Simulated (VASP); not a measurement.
MnSb (NiAs type): the bulk modulus from VASP (plane waves, PAW) at several levels of theory. Static lattice, third-order Birch-Murnaghan fit over five volumes.

```
level        bulk modulus (GPa)
-----------  ------------------
PBE                        66.0
revPBE                     59.0
RPBE                       56.5
revTPSS                    67.7
```

The cell of the PBE run:

```yaml
crystal:
  lattice:
    - [2.04696, -3.54544, 0.00000]
    - [2.04696, 3.54544, 0.00000]
    - [0.00000, 0.00000, 5.59171]
  atoms:
    - { symbol: Mn, position: [0.00000, 0.00000, 0.50000], spin: 3.2 }
    - { symbol: Mn, position: [0.00000, 0.00000, 0.00000], spin: 3.2 }
    - { symbol: Sb, position: [0.33333, 0.66667, 0.25000], spin: -0.1 }
    - { symbol: Sb, position: [0.66667, 0.33333, 0.75000], spin: -0.1 }
```

Only levels that ran to the end are used. Left out are those held back, those with too coarse a band path, GW runs whose mesh misses a band edge, hybrids' fits of cells that aren't cubic and levels without matching references; a question may draw on a part of the rest.

The compound is MnSb in the NiAs type structure.
